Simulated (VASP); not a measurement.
Given:

```yaml
crystal:
  lattice:
    - [0.00000, 2.15853, 2.15853]
    - [2.15853, 0.00000, 2.15853]
    - [2.15853, 2.15853, 0.00000]
  atoms:
    - { symbol: Be, position: [0.21525, 0.21525, 0.28475] }
    - { symbol: Be, position: [0.75000, 0.75000, 0.75000] }
    - { symbol: C, position: [0.00000, 0.00000, 0.00000] }
```

All values below come from PBEsol GGA, VASP's PBE PAW potentials (set 64) (plane waves; VASP). Run with 600 eV cut-off, 8×8×8 Γ-centred mesh, Gaussian smearing of 0.050 eV, potentials Be C.

Q: Give the force on each atom (eV/Å).

A: 
```tsv
atom	Fx	Fy	Fz
Be1	0.000	0.000	1.699
Be2	0.000	0.000	-0.870
C3	0.000	0.000	-0.829
```

Q: Give the stress tensor in GPa (positive for a compressed cell).

A: 
```
 0.04  -1.69   0.00
-1.69   0.04   0.00
 0.00   0.00   4.82
```
The pressure is its mean diagonal, 1.63 GPa.

The compound is Be2C in the antifluorite structure. This cell was strained or had an atom moved on purpose.
